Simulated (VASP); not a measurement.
# The (0 0 1) face of ZrSeS in VASP, part 2 of 5

How does the (0 0 1) face of ZrSeS behave as a surface? The start is a computed cell from the Materials Project.

VASP 6.6.1, plane waves and PAW; the level of theory is named at each step.

So far. Step 2 (The bulk reference): Energy at zero smearing: -21.65406 eV.

## 3. Relaxing the slab

This step: PBEsol; plane waves and PAW (Se, Zr_sv, S) (VASP 6.6.1).

System of this step: ZrSeS. The cell holds 6 atoms: 2 Se, 2 Zr and 2 S. Cell: a = 3.750 Å, b = 3.750 Å, c = 24.232 Å, α = 90.0°, β = 90.0°, γ = 120.0°. It derives from ZrSeS. The (0 0 1) slab of ZrSeS, cut from the database cell. Vacuum lies along c.

The free atoms relax, while those held by selective dynamics keep their cut positions.

File INCAR:

```
SYSTEM = ZrSeS
PREC = Normal
ENCUT = 300
EDIFF = 1E-05
NELM = 120
ISMEAR = 0
SIGMA = 0.05
LREAL = .FALSE.
ALGO = Fast
GGA = PS
NBANDS = 30
LORBIT = 11
LWAVE = .FALSE.
LCHARG = .FALSE.
KPAR = 2
IBRION = 2
NSW = 40
ISIF = 2
EDIFFG = -0.03
POTIM = 0.4
MAXMIX = 40
IDIPOL = 3
LDIPOL = .TRUE.
DIPOL = 0.5 0.5 0.502
```

File POSCAR:

```
ZrSeS
1.0
    3.7500238339      0.0000000000      0.0000000000
   -1.8750119170      3.2476159049      0.0000000000
    0.0000000000      0.0000000000     24.2321087880
Se Zr S
2 2 2
Selective dynamics
Direct
    0.3333333300      0.6666666600      0.3095067000  F F F
    0.3333333300      0.6666666600      0.5668025400  T T T
    0.6666666700      0.3333333400      0.3761800600  F F F
    0.6666666700      0.3333333400      0.6334759000  T T T
    0.0000000000      0.0000000000      0.4331974600  F F F
    0.0000000000      0.0000000000      0.6904933000  T T T
```

File KPOINTS:

```
Automatic mesh
0
Gamma
9 9 1
0 0 0
```

The projector-augmented-wave data sets are Se, Zr_sv and S (PBE family, release 64).

Run with:

```console
$ mpirun -np 2 vasp_std
```

The log of the run:

```text
[banner, memory and clock lines left out]
running    2 mpi-ranks, on    1 nodes
 distrk:  each k-point on    1 cores,    2 groups
 distr:  one band on    1 cores,    1 groups

 POSCAR found type information on POSCAR SeZrS
 POSCAR found :  3 types and       6 ions
 [... a notice as in an earlier step ...]

 LDA part: xc-table for (Slater+PW92), standard interpolation
 POSCAR, INCAR and KPOINTS ok, starting setup
 FFT: planning ... GRIDC
 FFT: planning ... GRID_SOFT
 FFT: planning ... GRID
 WAVECAR not read
 entering main loop
       N       E                     dE             d eps       ncg     rms          rms(c)
DAV:   1     0.290794150079E+03    0.29079E+03   -0.17383E+04   904   0.881E+02
DAV:   2    -0.133870916204E+02   -0.30418E+03   -0.29478E+03   918   0.260E+02
DAV:   3    -0.448621987251E+02   -0.31475E+02   -0.31118E+02  1088   0.715E+01
DAV:   4    -0.470156481279E+02   -0.21534E+01   -0.21484E+01  1144   0.170E+01
DAV:   5    -0.470652713240E+02   -0.49623E-01   -0.49613E-01   990   0.244E+00    0.206E+01
RMM:   6    -0.432307218932E+02    0.38345E+01   -0.11124E+01   833   0.131E+01    0.933E+00
RMM:   7    -0.433837141652E+02   -0.15299E+00   -0.59341E+00   960   0.790E+00    0.350E+00
RMM:   8    -0.433619701158E+02    0.21744E-01   -0.19565E+00   812   0.626E+00    0.244E+00
RMM:   9    -0.432456147953E+02    0.11636E+00   -0.47403E-01   861   0.360E+00    0.691E-01
RMM:  10    -0.432608426157E+02   -0.15228E-01   -0.18088E-01  1076   0.138E+00    0.551E-01
RMM:  11    -0.432641495867E+02   -0.33070E-02   -0.49001E-02  1160   0.692E-01    0.618E-01
RMM:  12    -0.432631957909E+02    0.95380E-03   -0.19889E-02  1108   0.451E-01    0.677E-01
RMM:  13    -0.432656761333E+02   -0.24803E-02   -0.12016E-02  1078   0.370E-01    0.905E-01
RMM:  14    -0.432627839963E+02    0.28921E-02   -0.31912E-02  1078   0.934E-01    0.211E-01
RMM:  15    -0.432674861350E+02   -0.47021E-02   -0.22234E-02  1036   0.633E-01    0.746E-01
RMM:  16    -0.432685471779E+02   -0.10610E-02   -0.25014E-03  1079   0.232E-01    0.834E-01
RMM:  17    -0.432749585509E+02   -0.64114E-02   -0.75732E-03   993   0.389E-01    0.124E+00
RMM:  18    -0.432631192954E+02    0.11839E-01   -0.22515E-02  1108   0.648E-01    0.692E-01
RMM:  19    -0.432624207388E+02    0.69856E-03   -0.56782E-03  1059   0.281E-01    0.438E-01
RMM:  20    -0.432624360893E+02   -0.15351E-04   -0.15066E-03  1067   0.180E-01    0.236E-01
RMM:  21    -0.432627118835E+02   -0.27579E-03   -0.17466E-03  1045   0.205E-01    0.534E-02
RMM:  22    -0.432628497612E+02   -0.13788E-03   -0.54233E-04  1069   0.102E-01    0.679E-02
RMM:  23    -0.432629537543E+02   -0.10399E-03   -0.25886E-04   978   0.709E-02    0.119E-01
RMM:  24    -0.432629050545E+02    0.48700E-04   -0.74313E-04   991   0.138E-01    0.337E-02
RMM:  25    -0.432629209611E+02   -0.15907E-04   -0.62416E-05   744   0.389E-02    0.289E-02
RMM:  26    -0.432629478527E+02   -0.26892E-04   -0.10612E-04   923   0.486E-02    0.239E-02
RMM:  27    -0.432629577454E+02   -0.98928E-05   -0.11732E-05   467   0.195E-02
   1 F= -.43262958E+02 E0= -.43262958E+02  d E =-.432630E+02
 curvature:   0.00 expect dE= 0.000E+00 dE for cont linesearch  0.000E+00
 trial: gam= 0.00000 g(F)=  0.192E-02 g(S)=  0.000E+00 ort = 0.000E+00 (trialstep = 0.100E+01)
 search vector abs. value=  0.192E-02
 bond charge predicted
       N       E                     dE             d eps       ncg     rms          rms(c)
DAV:   1    -0.432640523492E+02   -0.11045E-02   -0.12332E-01   768   0.183E+00    0.215E-01
RMM:   2    -0.432680255312E+02   -0.39732E-02   -0.30095E-02   918   0.895E-01    0.883E-01
RMM:   3    -0.432639719695E+02    0.40536E-02   -0.19383E-02   751   0.882E-01    0.186E-01
RMM:   4    -0.432643582346E+02   -0.38627E-03   -0.36026E-03  1007   0.243E-01    0.136E-01
RMM:   5    -0.432652065074E+02   -0.84827E-03   -0.49648E-03   996   0.292E-01    0.397E-01
RMM:   6    -0.432645363153E+02    0.67019E-03   -0.90088E-04   779   0.185E-01    0.222E-01
RMM:   7    -0.432643667976E+02    0.16952E-03   -0.22885E-03   894   0.199E-01    0.236E-02
RMM:   8    -0.432644196191E+02   -0.52822E-04   -0.43649E-04   989   0.867E-02    0.365E-02
RMM:   9    -0.432644263753E+02   -0.67562E-05   -0.56403E-05   686   0.309E-02
   2 F= -.43264426E+02 E0= -.43264426E+02  d E =-.146863E-02
[...]
3 F= -.43264731E+02 E0= -.43264731E+02  d E =-.177276E-02
[...]
4 F= -.43264574E+02 E0= -.43264574E+02  d E =-.161641E-02
[...]
5 F= -.43264797E+02 E0= -.43264797E+02  d E =-.183897E-02
[...]
6 F= -.43264797E+02 E0= -.43264797E+02  d E =-.183935E-02
[...]
7 F= -.43264800E+02 E0= -.43264800E+02  d E =-.184196E-02
[...]
8 F= -.43265031E+02 E0= -.43265031E+02  d E =-.230973E-03
 trial-energy change:   -0.000231  1 .order   -0.000225   -0.000341   -0.000110
 step:   1.7332(harm=  1.7332)  dis= 0.00390  next Energy=   -43.265051 (dE=-0.251E-03)
 bond charge predicted
       N       E                     dE             d eps       ncg     rms          rms(c)
DAV:   1    -0.432650436100E+02   -0.92117E-05   -0.79233E-03   720   0.475E-01    0.302E-02
RMM:   2    -0.432650582822E+02   -0.14672E-04   -0.22018E-04   653   0.801E-02    0.303E-02
RMM:   3    -0.432650657507E+02   -0.74685E-05   -0.59052E-05   710   0.318E-02
   9 F= -.43265066E+02 E0= -.43265066E+02  d E =-.266042E-03
 curvature:  -0.99 expect dE=-0.165E-04 dE for cont linesearch -0.128E-06
 trial: gam= 0.07151 g(F)=  0.167E-04 g(S)=  0.000E+00 ort =-0.655E-05 (trialstep = 0.129E+01)
 search vector abs. value=  0.174E-04
 reached required accuracy - stopping structural energy minimisation
```

Elapsed: 30 s, on 2 MPI ranks of Intel Xeon 6975P-C (Granite Rapids), shared host; peak memory 0.38 GiB; 59 s of CPU time.

OUTCAR, selected parts (step 3):

```text
  LATTYP: Found a hexagonal cell.
 ALAT       =     3.7500238339
 C/A-ratio  =     6.4618546071

The static configuration has the point symmetry C_3v.

 Found     12 irreducible k-points:

   k-points           NKPTS =     12   k-points in BZ     NKDIM =     12   number of bands    NBANDS=     30

   dimension x,y,z NGX =    16 NGY =   16 NGZ =  108
   dimension x,y,z NGXF=    32 NGYF=   32 NGZF=  216

   ENCUT  =  300.0 eV  22.05 Ry    4.70 a.u.   5.30  5.30 34.22*2*pi/ulx,y,z

   NELECT =      48.0000    total number of electrons

 dipolmoment           0.000000      0.000000     -0.009125 electrons x Angstroem

 E-fermi :  -0.4960

 k-point     1 :       0.0000    0.0000    0.0000
  band No.  band energies     occupation
    ...
     20      -1.4774      2.00000
     21      -0.9042      2.00000
     22      -0.9042      2.00000
     23      -0.8252      2.00000
     24      -0.8252      2.00000
     25       0.3441      0.00000
     26       0.3441      0.00000
     27       0.4137      0.00000
     28       0.4137      0.00000
     29       1.1963      0.00000
    ...

 k-point     2 :       0.1111    0.0000    0.0000
  band No.  band energies     occupation
    ...
     20      -1.7347      2.00000
     21      -1.6603      2.00000
     22      -1.2823      2.00000
     23      -1.2778      2.00000
     24      -1.1890      2.00000
     25       0.4337      0.00000
     26       0.4964      0.00000
     27       0.7784      0.00000
     28       0.8417      0.00000
     29       1.3946      0.00000
    ...

  Total       -2.6982574     -2.6982574     -0.9160486      0.0000000      0.0000000     -0.0000000
  in kB      -14.6488681    -14.6488681     -4.9732374      0.0000000      0.0000000     -0.0000000
  external PRESSURE =     -11.4236578 kB  Pullay stress =       0.0000000 kB

  energy-cutoff  :      300.00
  volume of cell :      295.11
      direct lattice vectors                 reciprocal lattice vectors
     3.750023834  0.000000000  0.000000000     0.266664972  0.153959093  0.000000000
    -1.875011917  3.247615905  0.000000000     0.000000000  0.307918187  0.000000000
     0.000000000  0.000000000 24.232108788     0.000000000  0.000000000  0.041267560

 POSITION                                       TOTAL-FORCE (eV/Angst)
 -----------------------------------------------------------------------------------
     -0.00000      2.16508      7.50000         0.000000      0.000000      0.093459
     -0.00000      2.16508     13.74266         0.000000      0.000000     -0.017217
      1.87501      1.08254      9.11564         0.000000     -0.000000      0.084246
      1.87501      1.08254     15.35411        -0.000000     -0.000000     -0.009168
      0.00000      0.00000     10.49729         0.000000      0.000000     -0.144176
      0.00000      0.00000     16.71484        -0.000000      0.000000     -0.007143
 -----------------------------------------------------------------------------------
    total drift:                                0.000011     -0.000033      0.011555

  FREE ENERGIE OF THE ION-ELECTRON SYSTEM (eV)
  ---------------------------------------------------
  free  energy   TOTEN  =       -43.2650657507 eV

  energy  without entropy=      -43.2650657507  energy(sigma->0) =      -43.26506575

 reached required accuracy - stopping structural energy minimisation

 vacuum level on the upper side and lower side of the slab         4.979         5.117

 total charge
# of ion       s       p       d       tot
------------------------------------------
    1        1.464   2.383   0.026   3.874
    2        1.465   2.380   0.027   3.872
    3        2.169   6.006   1.448   9.622
    4        2.169   6.007   1.455   9.632
    5        1.337   2.394   0.000   3.731
    6        1.336   2.406   0.000   3.742
--------------------------------------------------
tot          9.940  21.575   2.957  34.472

[... 1 part as in an earlier step ...]

[... 7 further parts left out ...]
```

CONTCAR:

```
ZrSeS
   1.00000000000000
     3.7500238338999998    0.0000000000000000    0.0000000000000000
    -1.8750119169999999    3.2476159049000000    0.0000000000000000
     0.0000000000000000    0.0000000000000000   24.2321087880000015
  Se              Zr              S
     2     2     2
Selective dynamics
Direct
     0.3333333300000021    0.6666666599999971    0.3095067000000000   F   F   F
     0.3333333300000021    0.6666666599999971    0.5671261441016886   T   T   T
     0.6666666699999979    0.3333333400000029    0.3761800600000029   F   F   F
     0.6666666699999979    0.3333333400000029    0.6336267254709265   T   T   T
     0.0000000000000000    0.0000000000000000    0.4331974600000024   F   F   F
     0.0000000000000000    0.0000000000000000    0.6897808375793614   T   T   T
```

The run keeps the 6 symmetry operations of its start, so it cannot find a distortion of lower symmetry.

Step by step:

```
step  energy less that of the first step (eV)  largest force (eV/Å)
   1                                   0.0000                0.1926
   2                                  -0.0015                0.0984
   3                                  -0.0018                0.0512
   4                                  -0.0016                0.1316
   5                                  -0.0018                0.0592
   6                                  -0.0018                0.0772
   7                                  -0.0018                0.0668
   8                                  -0.0021                0.0325
   9                                  -0.0021                0.0172
```

The atoms that moved most (Å):

```
atom     dx     dy      dz  length
  S6  0.000  0.000  -0.017   0.017
 Se2  0.000  0.000   0.008   0.008
```

The relaxed structure:

```
Se Zr S
1.0
     3.75002    0.00000    0.00000
    -1.87501    3.24762    0.00000
     0.00000    0.00000   24.23211
Se Zr S
2 2 2
Direct
  0.33333 0.66667 0.30951
  0.33333 0.66667 0.56713
  0.66667 0.33333 0.37618
  0.66667 0.33333 0.63363
  0.00000 0.00000 0.43320
  0.00000 0.00000 0.68978
```

Numbers from this step:

```
electronic cycles              : 62
electrons                      : 48
free energy (TOTEN)            : -43.27 eV
Fermi energy                   : -0.496 eV
dipole moment                  : 0, 0, -0.009125 e·Å
gap on the k-mesh              : 0.7043 eV
least direct gap on the k-mesh : 1.169 eV
```

The run ended after 9 ionic steps, 0.002 eV below its first step, once the forces on the free atoms met EDIFFG = -0.03.

Only the dipole across the slab is computed (IDIPOL = 3); zeros along the plane are no results.

[end of part 2 of 5]

[Lines on the potential files, build, host, timing and source positions are cut from VASP's logs without a mark.]

[Logs are printed without paths, hosts, clocks, repeated set-up lines and the standing remarks that a program may print on its own settings, such as how far it seeks lower states.]

[Hosts, paths, dates, database ids (printed as entryN), source tags and the programs' standing remarks are cut or masked in the printed files.]

[In band tables of VASP the shares of atoms and orbitals are scaled to a sum of 1 inside the atoms' spheres.]

[Runs that stopped without an error message from VASP are left out.]

[VASP counts the dipole in electrons times Å, so a positive number points the physical dipole along −c.]
